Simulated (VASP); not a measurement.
All values below come from PBE GGA, VASP's PBE PAW potentials (set 64) (plane waves; VASP).

VASP input:

**POSCAR**
```
LiI
4.2989320
  0.0000000000   0.7071067694   0.7071067694
  0.7071067694   0.0000000000   0.7071067694
  0.7071067694   0.7071067694   0.0000000000
Li I
1 1
direct
  0.0000000000   0.0000000000   0.0000000000
  0.5000000000   0.5000000000   0.5000000000
```

**INCAR**
```
ALGO = Normal   # blocked Davidson
LCHARG = .FALSE.
SIGMA = 0.05   # width (eV)
ISMEAR = 0   # Gaussian
GGA = PE   # PBE
PREC = Accurate
EDIFF = 1E-7
LREAL = .FALSE.
LASPH = .TRUE.   # aspherical one-centre terms
SYSTEM = LiI
LWAVE = .FALSE.
NELM = 100
LMAXMIX = 4   # l cut-off of mixed one-centre charges
ISIF = 2
ENCUT = 520   # plane-wave cut-off (eV)
```

### KPOINTS
```
Regular mesh
0
Gamma
  8 8 8
```

POTCAR, in this order: Li_sv I (PBE.64 set). Program: vasp_std.

Unless said otherwise, spin-orbit coupling is left out, though it shifts the bands of the heavy elements here.

Task: Predict the energy per atom (σ→0), band gap (on the k-mesh).

Result: 
| Quantity | Value |
|---|---|
| energy per atom (σ→0) | -2.914 eV/atom |
| band gap (on the k-mesh) | 4.15 eV |

OSZICAR:
```
...
DAV:  11    -0.582797367654E+01   -0.18439E-04   -0.43431E-05   553   0.544E-02    0.219E-02
DAV:  12    -0.582797787585E+01   -0.41993E-05   -0.80452E-07   713   0.949E-03    0.770E-03
DAV:  13    -0.582797948497E+01   -0.16091E-05   -0.42252E-07   586   0.490E-03    0.343E-03
DAV:  14    -0.582797878818E+01    0.69679E-06   -0.33396E-08   318   0.197E-03    0.151E-03
DAV:  15    -0.582797852077E+01    0.26741E-06   -0.10450E-08   284   0.108E-03    0.381E-04
DAV:  16    -0.582797870494E+01   -0.18417E-06   -0.14550E-09   282   0.472E-04    0.775E-05
DAV:  17    -0.582797872461E+01   -0.19667E-07   -0.38115E-10   281   0.219E-04
   1 F= -.58279787E+01 E0= -.58279787E+01  d E =-.277907E-14
```

The compound is LiI in the rock salt structure. This cell is one point of a volume scan, at 1.03 of the reference volume.
